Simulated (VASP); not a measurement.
Data:

```xyz
3
Lattice="2.1107 -3.6559 0.0000 2.1107 3.6559 0.0000 0.0000 0.0000 6.8536" Properties=species:S:1:pos:R:3 pbc="T T T"
Cd     2.1107    -3.6559     0.0000
I      2.2607     1.2186     1.7038
I      2.1107    -1.2186     5.1498
```

Method: PBEsol GGA, VASP's PBE PAW potentials (set 64) (plane waves; VASP). Run with 480 eV cut-off, 6×6×4 Γ-centred mesh, Gaussian smearing of 0.050 eV, potentials Cd I.

Without a dispersion term in the relaxation, distances and binding between the weakly bound layers, chains or molecules are unreliable, and so is what depends on them.

Which forces act on the atoms, in eV/Å?

```csv
atom,Fx,Fy,Fz
Cd1,0.166,-0.046,-0.055
I2,-0.197,0.034,0.064
I3,0.031,0.012,-0.009
```

Give the stress tensor in GPa (positive for a compressed cell).

```
 0.31  -0.05  -0.45
-0.05   0.27   0.07
-0.45   0.07   0.45
```
The pressure is its mean diagonal, 0.35 GPa.

The compound is CdI2 in the 1T layered structure. This cell was strained or had an atom moved on purpose.
